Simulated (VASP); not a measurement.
**InAgTe₂ (space group I-42d): computed properties**

These are r2SCAN meta-GGA, VASP's PBE PAW potentials (set 64) (plane waves; VASP) values and carry that method's errors.

- space group = I-42d (122)
- cell = a = b = 6.499 Å, c = 12.864 Å, α = β = γ = 90.00°
- volume per atom = 33.96 Å^3/atom
- band gap (over mesh and band path) = 0.54 eV
- smallest direct gap (over mesh and band path) = 0.54 eV
- band-edge character = direct, Γ to Γ
- density = 5.84 g/cm³

```cif
data_Ag2In2Te4
_chemical_formula_sum 'In2 Ag2 Te4'
_space_group_name_H-M_alt 'P 1'
_space_group_IT_number 1
_cell_length_a 7.90509
_cell_length_b 7.90509
_cell_length_c 7.90509
_cell_angle_alpha 131.457
_cell_angle_beta 131.457
_cell_angle_gamma 71.089
loop_
_space_group_symop_operation_xyz
  'x, y, z'
loop_
_atom_site_label
_atom_site_type_symbol
_atom_site_fract_x
_atom_site_fract_y
_atom_site_fract_z
_atom_site_occupancy
In1 In 0.50000 0.50000 0.00000 1
In2 In 0.25000 0.75000 0.50000 1
Ag1 Ag 0.00000 0.00000 0.00000 1
Ag2 Ag 0.75000 0.25000 0.50000 1
Te1 Te 0.37500 0.37125 0.49625 1
Te2 Te 0.62875 0.12500 0.00375 1
Te3 Te 0.87500 0.87875 0.50375 1
Te4 Te 0.12125 0.62500 0.99625 1
```

Unless said otherwise, spin-orbit coupling is left out, though it shifts the bands of the heavy elements here.

The structure comes from a computed database's InAgTe2 entry (I-42d); how it stands against other phases isn't given here. It was relaxed first. Symmetry was kept, so distortions that lower it aren't found.
